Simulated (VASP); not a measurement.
Level of theory: HSE06 screened hybrid, VASP's PBE PAW potentials (set 64) (plane waves; VASP).

Input for VASP

KPOINTS:
```
Automatic mesh
0
Gamma
1 1 1
0 0 0
```

### INCAR
```
SYSTEM = AlGe63
PREC = Normal
ENCUT = 400
EDIFF = 1E-5
NELM = 50
ALGO = Normal
LREAL = Auto
LASPH = .TRUE.
ISMEAR = 0
SIGMA = 0.05
GGA = PE
LMAXMIX = 4
LWAVE = .FALSE.
LCHARG = .FALSE.
NELMIN = 4
ISYM = 0
NELECT = 256.0
HFSCREEN = 0.2
AEXX = 0.25
LHFCALC = .TRUE.
PRECFOCK = Fast
ISIF = 0
```

### POSCAR
```
AlGe63
11.5673960
  0.9999999587   0.0000000000   0.0000000000
  0.0000000000   0.9999999587   0.0000000000
  0.0000000000   0.0000000000   0.9999999587
Ge Al
63 1
direct
  0.5011777393   0.9990887607   0.9993270678
  0.6245591037   0.1249699698   0.1253590344
  0.7502953109   0.2494757070   0.9985559073
  0.8746039056   0.3753428676   0.1255915731
  0.7503544894   0.9981422039   0.2499299664
  0.8749206763   0.1251369202   0.3755421749
  0.0007616944   0.9993831723   0.9993144415
  0.1241191765   0.1260351155   0.1259136748
  0.2512832273   0.2497076588   0.0005276915
  0.3751509549   0.3763811727   0.1266726937
  0.5008645780   0.4994117620   0.9991364495
  0.6239091703   0.6252834950   0.1265243121
  0.7505022225   0.7489974756   0.0002493352
  0.8742076720   0.8759719213   0.1258616527
  0.2511288974   0.0007830688   0.2499787495
  0.3750981656   0.1269297398   0.3765207058
  0.5024168131   0.2492132734   0.2492182311
  0.6238084006   0.3762812867   0.3763770506
  0.7506628828   0.4978438062   0.2493032463
  0.8733365595   0.6251421982   0.3762606266
  0.5008064629   0.9992542655   0.4993234270
  0.6236422735   0.1269579624   0.6249766020
  0.7510152613   0.2493012672   0.4977834506
  0.8737247022   0.3761652495   0.6251546535
  0.7500627232   0.0005464777   0.7488583151
  0.8740533974   0.1257670981   0.8759389988
  0.0007568071   0.4983796605   0.9996492613
  0.1236536063   0.6260451945   0.1254465548
  0.2507339536   0.7492020728   0.9985764172
  0.3736668662   0.8765406737   0.1254465203
  0.0017851408   0.2497730987   0.2499562818
  0.1251037696   0.3762654098   0.3763807503
  0.2508548576   0.5002410891   0.2495757916
  0.3740845233   0.6262217836   0.3760007847
  0.4997756869   0.7494654158   0.2493494308
  0.6237467847   0.8749886751   0.3762813139
  0.0006897101   0.9988848722   0.4988314571
  0.1237168127   0.1248271538   0.6261780647
  0.2506296133   0.2494174755   0.5005499583
  0.3738694651   0.3762352300   0.6261039849
  0.6241822475   0.6259569415   0.6265351165
  0.7504891025   0.7492350888   0.5003653430
  0.8746209003   0.8762715702   0.6263233546
  0.2510396431   0.9980581348   0.7491954336
  0.3739214790   0.1252018975   0.8763458044
  0.4996007518   0.2496497861   0.7493518046
  0.6238923957   0.3760251148   0.8751767253
  0.7509296898   0.4999949292   0.7496443371
  0.8751190826   0.6260489133   0.8765166057
  0.9996889112   0.7490146273   0.2498189095
  0.1237654590   0.8764785694   0.3752174949
  0.0009038061   0.4994362531   0.4992967614
  0.1250372066   0.6254644312   0.6253774550
  0.2504993952   0.7496749397   0.4978604990
  0.3748121890   0.8750162028   0.6252906728
  0.9998456266   0.2494036675   0.7491065165
  0.1237498854   0.3750599509   0.8765931755
  0.2503116690   0.4979366661   0.7497261169
  0.3744375315   0.6254181025   0.8752342395
  0.5020460859   0.7495380834   0.7497719647
  0.6247823683   0.8764214600   0.8764007500
  0.0017484786   0.7491454753   0.7491788047
  0.1240637806   0.8759209831   0.8759698096
  0.5008252567   0.4995285111   0.4994507016
```

POTCAR, in this order: Ge Al (PBE.64 set). Program: vasp_gam. Read from the step before: WAVECAR.

Output

File OUTCAR:
```
 ion  position               nearest neighbor table
   1  0.501  0.999  0.999-  61 2.47   2 2.51  30 2.51  45 2.51
   2  0.625  0.125  0.125-  17 2.47   1 2.51   3 2.52   5 2.52
   3  0.750  0.249  0.999-  26 2.47  47 2.51   2 2.52   4 2.52
   4  0.875  0.375  0.126-  19 2.47  27 2.51  31 2.52   3 2.52
   5  0.750  0.998  0.250-  14 2.47  36 2.51   6 2.52   2 2.52
   6  0.875  0.125  0.376-  23 2.47  37 2.51  31 2.52   5 2.52
   7  0.001  0.999  0.999-  63 2.47  26 2.51  14 2.51   8 2.52
   8  0.124  0.126  0.126-  31 2.47   9 2.51  15 2.51   7 2.52
   9  0.251  0.250  0.001-  45 2.48   8 2.51  10 2.52  57 2.52
  10  0.375  0.376  0.127-  33 2.48  11 2.51   9 2.52  17 2.52
  11  0.501  0.499  0.999-  47 2.47  10 2.51  12 2.51  59 2.51
  12  0.624  0.625  0.127-  35 2.48  11 2.51  13 2.52  19 2.52
  13  0.751  0.749  0.000-  49 2.48  14 2.51  12 2.52  61 2.52
  14  0.874  0.876  0.126-   5 2.47  13 2.51  50 2.51   7 2.51
  15  0.251  0.001  0.250-  30 2.48   8 2.51  16 2.52  51 2.52
  16  0.375  0.127  0.377-  39 2.48  21 2.51  15 2.52  17 2.52
  17  0.502  0.249  0.249-   2 2.47  18 2.51  16 2.52  10 2.52
  18  0.624  0.376  0.376-  64 2.47  19 2.51  23 2.51  17 2.51
  19  0.751  0.498  0.249-   4 2.47  18 2.51  20 2.52  12 2.52
  20  0.873  0.625  0.376-  42 2.48  52 2.51  50 2.52  19 2.52
  21  0.501  0.999  0.499-  36 2.47  55 2.51  16 2.51  22 2.51
  22  0.624  0.127  0.625-  46 2.48  21 2.51  25 2.52  23 2.52
  23  0.751  0.249  0.498-   6 2.47  18 2.51  22 2.52  24 2.52
  24  0.874  0.376  0.625-  48 2.48  52 2.51  56 2.52  23 2.52
...
```

### OSZICAR
```
       N       E                     dE             d eps       ncg     rms          rms(c)
DAV:   1    -0.328705799523E+03   -0.32871E+03   -0.22541E+01   322   0.115E+01    0.872E+00
DAV:   2    -0.329094619280E+03   -0.38882E+00   -0.61870E-01   362   0.115E+00    0.791E+00
DAV:   3    -0.329079289377E+03    0.15330E-01   -0.18960E-01   364   0.388E-01    0.530E+00
DAV:   4    -0.329115117646E+03   -0.35828E-01   -0.29682E-02   356   0.303E-01    0.333E+00
DAV:   5    -0.329133326593E+03   -0.18209E-01   -0.31081E-02   340   0.337E-01    0.204E+00
DAV:   6    -0.329122050661E+03    0.11276E-01   -0.21027E-02   356   0.275E-01    0.116E+00
DAV:   7    -0.329118378384E+03    0.36723E-02   -0.65424E-03   348   0.144E-01    0.585E-01
DAV:   8    -0.329117070576E+03    0.13078E-02   -0.80381E-04   355   0.553E-02    0.296E-01
DAV:   9    -0.329116612460E+03    0.45812E-03   -0.25358E-04   355   0.302E-02    0.155E-01
DAV:  10    -0.329116472397E+03    0.14006E-03   -0.84338E-05   355   0.179E-02    0.826E-02
DAV:  11    -0.329116435565E+03    0.36832E-04   -0.28996E-05   243   0.110E-02    0.462E-02
DAV:  12    -0.329116429218E+03    0.63470E-05   -0.14102E-05   211   0.804E-03
   1 F= -.32911643E+03 E0= -.32911554E+03  d E =-.178083E-02
```

### OUTCAR
```
------------------------ aborting loop because EDIFF is reached ----------------------------------------
  volume of cell :     1547.77
      direct lattice vectors                 reciprocal lattice vectors
    11.567395522  0.000000000  0.000000000     0.086449884  0.000000000  0.000000000
     0.000000000 11.567395522  0.000000000     0.000000000  0.086449884  0.000000000
     0.000000000  0.000000000 11.567395522     0.000000000  0.000000000  0.086449884
 POSITION                                       TOTAL-FORCE (eV/Angst)
 -----------------------------------------------------------------------------------
      5.79732     11.55685     11.55961        -0.280447      0.236076      0.223919
      7.22452      1.44558      1.45008         0.129467     -0.202500     -0.203226
      8.67896      2.88578     11.55069        -0.194395      0.197328      0.280874
     10.11689      4.34174      1.45277         0.203821     -0.127931     -0.205748
      8.67965     11.54591      2.89104        -0.190921      0.291490      0.181611
     10.12055      1.44751      4.34404         0.198681     -0.206383     -0.124858
      0.00881     11.56026     11.55947        -0.223043      0.222365      0.224763
      1.43574      1.45790      1.45649         0.276472     -0.177740     -0.169920
      2.90669      2.88847      0.00610        -0.206543      0.176475      0.144143
      4.33952      4.35375      1.46527         0.159680     -0.255881     -0.188614
      5.79370      5.77689     11.55741        -0.210817      0.211442      0.218774
      7.21700      7.23290      1.46356         0.249995     -0.162292     -0.189277
      8.68136      8.66395      0.00288        -0.173854      0.208680      0.152536
     10.11231     10.13271      1.45589         0.178028     -0.281084     -0.169352
      2.90491      0.00906      2.89160        -0.210586      0.143958      0.168180
      4.33891      1.46825      4.35536         0.154119     -0.197035     -0.259110
      5.81165      2.88275      2.88281        -0.106404      0.212774      0.211454
      7.21584      4.35259      4.35370         0.221148     -0.223464     -0.224415
      8.68321      5.75876      2.88379        -0.202424      0.108690      0.205037
     10.10223      7.23127      4.35236         0.193925     -0.159659     -0.249827
      5.79303     11.55877      5.77587        -0.211320      0.221445      0.207609
      7.21392      1.46857      7.22935         0.258071     -0.195662     -0.153557
      8.68729      2.88377      5.75806        -0.207371      0.205766      0.103185
     10.10672      4.35125      7.23141         0.189666     -0.256304     -0.152425
      8.67627      0.00632      8.66234        -0.171875      0.147007      0.210971
     10.11052      1.45480     10.13233         0.178064     -0.170559     -0.274433
      0.00875      5.76495     11.56334        -0.220398      0.298847      0.214485
      1.43035      7.24171      1.45109         0.201837     -0.347934     -0.199975
      2.90034      8.66632     11.55093        -0.216328      0.211711      0.276985
      4.32235     10.13929      1.45109         0.344670     -0.206495     -0.205407
      0.02065      2.88922      2.89134        -0.283846      0.191010      0.186287
      1.44712      4.35241      4.35375         0.226068     -0.244053     -0.243456
      2.90174      5.78649      2.88694        -0.226685      0.370410      0.157785
      4.32718      7.24376      4.34935         0.299016     -0.305567     -0.129890
      5.78110      8.66936      2.88432        -0.368593      0.225031      0.158874
      7.21513     10.12134      4.35259         0.247753     -0.229701     -0.238049
      0.00798     11.55450      5.77018        -0.221727      0.238456      0.287803
      1.43108      1.44393      7.24325         0.199890     -0.196747     -0.334390
      2.89913      2.88511      5.79006        -0.225077      0.162508      0.365869
      4.32470      4.35206      7.24239         0.293598     -0.136117     -0.292916
      7.22016      7.24069      7.24738         0.132063     -0.304090     -0.304549
      8.68120      8.66670      5.78792        -0.161624      0.226293      0.375453
     10.11709     10.13618      7.24493         0.200156     -0.202390     -0.347307
      2.90387     11.54493      8.66624        -0.217001      0.289427      0.212685
      4.32530      1.44826     10.13704         0.342209     -0.205436     -0.198615
      5.77908      2.88780      8.66805        -0.362072      0.153125      0.226710
      7.21681      4.34963     10.12352         0.242411     -0.235312     -0.222910
      8.68630      5.78364      8.67143        -0.161467      0.373860      0.218858
     10.12285      7.24176     10.13901         0.197541     -0.350112     -0.199084
     11.56380      8.66415      2.88975        -0.151507      0.204200      0.167217
      1.43164     10.13857      4.34029         0.212862     -0.222503     -0.104536
      0.01045      5.77718      5.77556        -0.216682      0.208507      0.211176
      1.44635      7.23499      7.23399         0.232749     -0.169650     -0.170187
      2.89763      8.67179      5.75895        -0.236272      0.236432      0.108710
      4.33560     10.12166      7.23298         0.169951     -0.238741     -0.163403
     11.56561      2.88495      8.66521        -0.151474      0.180438      0.202328
      1.43146      4.33847     10.13990         0.207787     -0.104955     -0.219596
      2.89545      5.75983      8.67238        -0.239388      0.109897      0.239814
      4.33127      7.23446     10.12418         0.176783     -0.165074     -0.237305
      5.80737      8.67020      8.67291        -0.103332      0.239123      0.233411
      7.22710     10.13791     10.13767         0.106272     -0.220300     -0.216945
      0.02023      8.66566      8.66605        -0.281252      0.212085      0.215329
      1.43509     10.13212     10.13269         0.267695     -0.265917     -0.257867
      5.79324      5.77824      5.77734        -0.257723      0.252733      0.258314
 -----------------------------------------------------------------------------------
    total drift:                                0.122103     -0.118373     -0.117984
  FREE ENERGIE OF THE ION-ELECTRON SYSTEM (eV)
  ---------------------------------------------------
  free  energy   TOTEN  =      -329.1164292175 eV

  energy  without entropy=     -329.1146483841  energy(sigma->0) =     -329.11553880

  exchange ACFDT corr.  =         0.00000000  see jH, gK, PRB 81, 115126
```
(Selected blocks of OUTCAR.)

The cell is charged, with a uniform compensating background. The supercell is sampled at Γ alone, which is coarse: total energies, pressure and levels can be off, energies of defects by several tenths of an eV.

The cell is a supercell with a defect, built from Ge (diamond): Al_Ge, charge -1. The cell's shape comes from a PBE relaxation. The run is not spin-polarised, so no state with unpaired spins was tried.
